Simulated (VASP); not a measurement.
Output of a VASP run:

OSZICAR:
```
...
DAV:   1    -0.148825064071E+03    0.66644E-02   -0.11831E+01  1400   0.535E+00    0.496E-01
RMM:   2    -0.148831779277E+03   -0.67152E-02   -0.75360E-02  1344   0.477E-01    0.149E-01
RMM:   3    -0.148832813281E+03   -0.10340E-02   -0.10689E-02  1346   0.183E-01    0.147E-01
RMM:   4    -0.148832877278E+03   -0.63997E-04   -0.16627E-03  1358   0.707E-02    0.120E-01
RMM:   5    -0.148832860094E+03    0.17185E-04   -0.34544E-04  1350   0.328E-02    0.624E-02
RMM:   6    -0.148832872533E+03   -0.12439E-04   -0.12354E-04  1290   0.178E-02    0.221E-02
RMM:   7    -0.148832869833E+03    0.27003E-05   -0.18110E-05   836   0.637E-03
  10 F= -.14883287E+03 E0= -.14881970E+03  d E =-.201235E-01  mag=     2.0000
       N       E                     dE             d eps       ncg     rms          rms(c)
DAV:   1    -0.148826573755E+03    0.62988E-02   -0.23485E+01  1376   0.737E+00    0.706E-01
RMM:   2    -0.148839393621E+03   -0.12820E-01   -0.14531E-01  1344   0.662E-01    0.186E-01
RMM:   3    -0.148841375781E+03   -0.19822E-02   -0.20856E-02  1346   0.253E-01    0.187E-01
RMM:   4    -0.148841485374E+03   -0.10959E-03   -0.31893E-03  1357   0.974E-02    0.153E-01
RMM:   5    -0.148841451855E+03    0.33520E-04   -0.67226E-04  1350   0.453E-02    0.731E-02
RMM:   6    -0.148841472032E+03   -0.20178E-04   -0.18828E-04  1334   0.221E-02    0.274E-02
RMM:   7    -0.148841467445E+03    0.45871E-05   -0.31779E-05   930   0.834E-03
  11 F= -.14884147E+03 E0= -.14882792E+03  d E =-.859761E-02  mag=     2.0000
       N       E                     dE             d eps       ncg     rms          rms(c)
DAV:   1    -0.148838305182E+03    0.31669E-02   -0.86811E+00  1392   0.448E+00    0.424E-01
RMM:   2    -0.148843037468E+03   -0.47323E-02   -0.53520E-02  1344   0.401E-01    0.112E-01
RMM:   3    -0.148843768659E+03   -0.73119E-03   -0.76945E-03  1346   0.154E-01    0.117E-01
RMM:   4    -0.148843804978E+03   -0.36319E-04   -0.11752E-03  1357   0.591E-02    0.942E-02
RMM:   5    -0.148843792502E+03    0.12475E-04   -0.25162E-04  1347   0.276E-02    0.440E-02
RMM:   6    -0.148843799996E+03   -0.74940E-05   -0.67625E-05  1127   0.133E-02
  12 F= -.14884380E+03 E0= -.14883005E+03  d E =-.109302E-01  mag=     2.0000
       N       E                     dE             d eps       ncg     rms          rms(c)
DAV:   1    -0.148843215442E+03    0.57706E-03   -0.14410E+00  1408   0.183E+00    0.173E-01
RMM:   2    -0.148843992519E+03   -0.77708E-03   -0.89624E-03  1344   0.163E-01    0.493E-02
RMM:   3    -0.148844117402E+03   -0.12488E-03   -0.13038E-03  1346   0.631E-02    0.500E-02
RMM:   4    -0.148844123940E+03   -0.65384E-05   -0.19770E-04  1344   0.243E-02    0.384E-02
RMM:   5    -0.148844123014E+03    0.92646E-06   -0.44448E-05   971   0.115E-02
  13 F= -.14884412E+03 E0= -.14883030E+03  d E =-.112532E-01  mag=     2.0000
       N       E                     dE             d eps       ncg     rms          rms(c)
DAV:   1    -0.148844082707E+03    0.41233E-04   -0.76682E+00  1376   0.433E+00    0.434E-01
RMM:   2    -0.148847994180E+03   -0.39115E-02   -0.45591E-02  1344   0.385E-01    0.106E-01
RMM:   3    -0.148848594589E+03   -0.60041E-03   -0.64745E-03  1344   0.147E-01    0.947E-02
RMM:   4    -0.148848611486E+03   -0.16897E-04   -0.95633E-04  1346   0.564E-02    0.687E-02
RMM:   5    -0.148848613145E+03   -0.16593E-05   -0.25788E-04  1344   0.281E-02    0.227E-02
RMM:   6    -0.148848619524E+03   -0.63785E-05   -0.51039E-05   996   0.110E-02
  14 F= -.14884862E+03 E0= -.14883480E+03  d E =-.449651E-02  mag=     2.0000
```

**OUTCAR**
```
------------------------ aborting loop because EDIFF is reached ----------------------------------------
  FORCE on cell =-STRESS in cart. coord.  units (eV):
  Direction    XX          YY          ZZ          XY          YZ          ZX
  --------------------------------------------------------------------------------------
  Total      -18.2203034    -18.1771911    -18.1689738     -0.3471571      0.3390690     -0.3245128
  in kB      -12.5495926    -12.5198981    -12.5142384     -0.2391113      0.2335404     -0.2235146
  external PRESSURE =     -12.5279097 kB  Pullay stress =       0.0000000 kB
  volume of cell :     2326.14
      direct lattice vectors                 reciprocal lattice vectors
    13.249887362  0.000000000  0.000000000     0.075472340  0.000000000  0.000000000
     0.000000000 13.249887362  0.000000000     0.000000000  0.075472340  0.000000000
     0.000000000  0.000000000 13.249887362     0.000000000  0.000000000  0.075472340
  FREE ENERGIE OF THE ION-ELECTRON SYSTEM (eV)
  ---------------------------------------------------
  free  energy   TOTEN  =      -148.8486195235 eV

  energy  without entropy=     -148.8209738435  energy(sigma->0) =     -148.83479668

 total charge

# of ion       s       p       d       tot
------------------------------------------
    1        0.454   0.279   9.528  10.261
    2        0.453   0.277   9.529  10.259
    3        0.453   0.277   9.529  10.259
    4        0.452   0.282   9.529  10.263
    5        0.453   0.284   9.528  10.265
    6        0.451   0.280   9.529  10.261
    7        0.453   0.284   9.528  10.265
    8        0.453   0.284   9.528  10.265
    9        0.492   0.252   9.525  10.269
   10        0.492   0.252   9.525  10.270
   11        0.451   0.280   9.529  10.261
   12        0.492   0.252   9.525  10.269
   13        0.453   0.284   9.528  10.264
   14        0.454   0.279   9.528  10.261
   15        0.452   0.281   9.529  10.261
   16        0.453   0.277   9.529  10.259
   17        0.457   0.275   9.527  10.259
   18        0.457   0.276   9.527  10.259
   19        0.454   0.279   9.528  10.261
   20        0.457   0.275   9.527  10.259
   21        0.457   0.276   9.527  10.259
   22        0.452   0.281   9.529  10.261
   23        0.457   0.276   9.527  10.260
   24        0.457   0.275   9.527  10.259
   25        0.453   0.284   9.528  10.265
   26        0.451   0.280   9.529  10.261
   27        0.454   0.279   9.527  10.260
   28        0.453   0.284   9.528  10.265
   29        0.454   0.279   9.527  10.260
   30        0.454   0.279   9.527  10.260
   31        0.452   0.280   9.529  10.261
   32        1.351   2.024   0.017   3.392
   33        1.351   2.024   0.017   3.392
   34        1.351   2.024   0.017   3.391
   35        1.349   2.028   0.017   3.394
   36        1.351   2.024   0.017   3.392
   37        1.351   2.024   0.017   3.392
   38        1.349   2.028   0.017   3.394
   39        1.351   2.024   0.017   3.392
   40        1.351   2.025   0.017   3.392
   41        1.351   2.024   0.017   3.392
   42        1.351   2.024   0.017   3.392
   43        1.349   2.028   0.017   3.394
   44        1.350   2.024   0.017   3.391
   45        1.350   2.024   0.017   3.391
   46        1.349   2.028   0.017   3.394
   47        1.370   1.978   0.017   3.365
   48        1.349   2.028   0.017   3.394
...
```
(Selected blocks of OUTCAR.)

File POSCAR:
```
Cd31Te31
1
   13.2498873621     0.0000000000     0.0000000000
    0.0000000000    13.2498873621    -0.0000000000
   -0.0000000000    -0.0000000000    13.2498873621
Cd Te
31 31
Direct
  0.5010126342   0.0016044303   0.0020866750
  0.7493743733   0.2507335968   0.9964545356
  0.7491653365   0.9962596970   0.2508743055
  0.0008510701   0.9991273398   0.9991403035
  0.2503252088   0.2510927753   0.0010636161
  0.5004918130   0.4994196051   0.9953538046
  0.7492560656   0.7494541323   0.0008611833
  0.2503309728   0.0010815241   0.2511182221
  0.4734597268   0.2248004882   0.2249675974
  0.7753763993   0.5265188118   0.2250379301
  0.5004619547   0.9952027761   0.4993416834
  0.7753953470   0.2250956050   0.5264690176
  0.7493349569   0.0007786804   0.7494676867
  0.9980086528   0.4993100040   0.0016072530
  0.2496597086   0.7500980300   0.9995769477
  0.0039726777   0.2510691041   0.2511188669
  0.2508535746   0.5063372223   0.2562950036
  0.4938228535   0.7490570264   0.2561013966
  0.9981420480   0.0015241463   0.4993043543
  0.2507332781   0.2562515635   0.5064080905
  0.7429095528   0.7487622551   0.5069212054
  0.2497003787   0.9992633936   0.7497564345
  0.4941827830   0.2559267119   0.7489640153
  0.7432090530   0.5069813396   0.7488297639
  0.9987488300   0.7494143340   0.2511351101
  0.0047895882   0.4994669574   0.4994402841
  0.2526109655   0.7474300152   0.4950800459
  0.9987832127   0.2510655517   0.7493612510
  0.2524570683   0.4953527899   0.7476137601
  0.5048056536   0.7472646069   0.7472181050
  0.0011224862   0.7497563749   0.7497345184
  0.6301826721   0.1252282364   0.1252269011
  0.8748319689   0.3697819953   0.1252358755
  0.8748147149   0.1251885746   0.3697879663
  0.1240937357   0.1249950930   0.1249633295
  0.3729189976   0.3814450934   0.1249420372
  0.6186518207   0.6270932878   0.1248554737
  0.8750235207   0.8759351995   0.1249576629
  0.3728802096   0.1250235227   0.3815842409
  0.8748039746   0.6273988535   0.3816440605
  0.6188709469   0.1246363909   0.6269552950
  0.8748746065   0.3816480386   0.6273850111
  0.8750199607   0.1249625609   0.8759304529
  0.1249529532   0.6250792079   0.1252988801
  0.3747669497   0.8749728167   0.1252306710
  0.1269422263   0.3747192554   0.3749480234
  0.3796465340   0.6206137442   0.3809447848
  0.6252615255   0.8732804542   0.3751709624
  0.1250311262   0.1253062890   0.6250817494
  0.3796497137   0.3805622354   0.6214147448
  0.6180547059   0.6206173997   0.6207476740
  0.8746940991   0.8744891682   0.6249951562
  0.3746964254   0.1250544064   0.8750498802
  0.6253562301   0.3753666744   0.8734620484
  0.8747183171   0.6250367439   0.8745750562
  0.1238226376   0.8761901670   0.3753038190
  0.1261578781   0.6257488597   0.6255718501
  0.3742821982   0.8741964913   0.6254146172
  0.1236886609   0.3752941950   0.8763679860
  0.3744423483   0.6254022274   0.8744570757
  0.6247991549   0.8764231995   0.8764460018
  0.1249719629   0.8750637287   0.8750577456
```

Problem. Reconstruct the remaining input files.

Solution. Several could match; the one computed here: the input of the run itself, PBE GGA, plane waves, VASP's PBE PAW potentials (set 64).

### KPOINTS
```
kpoints
0
G
  1 1 1
```

INCAR:
```
# general
SYSTEM   =  Cd31Te31
PREC     =  Normal
ENCUT    =  400
LREAL    =  Auto
LASPH    =  .TRUE.
ISYM     =  0
NELECT   =  556.0

# electronic loop
EDIFF    =  1E-5
NELM     =  100
NELMIN   =  4
ALGO     =  Fast
LMAXMIX  =  4

# smearing
ISMEAR   =  0
SIGMA    =  0.05

# functional
GGA      =  PE

# spin
ISPIN    =  2
MAGMOM   =  62*0.0323
NUPDOWN  =  2

# ions
IBRION   =  2
NSW      =  120
ISIF     =  2
EDIFFG   =  -0.03

# output
LWAVE    =  .FALSE.
LCHARG   =  .FALSE.
LORBIT   =  10
```

POTCAR, in this order: Cd Te (PBE.64 set). Program: vasp_gam.

The cell is charged, with a uniform compensating background. The supercell is sampled at Γ alone, which is coarse: total energies, pressure and levels can be off, energies of defects by several tenths of an eV.

The cell is a supercell with a defect, built from CdTe (zinc blende): vac_Cd-vac_Te, charge +2.
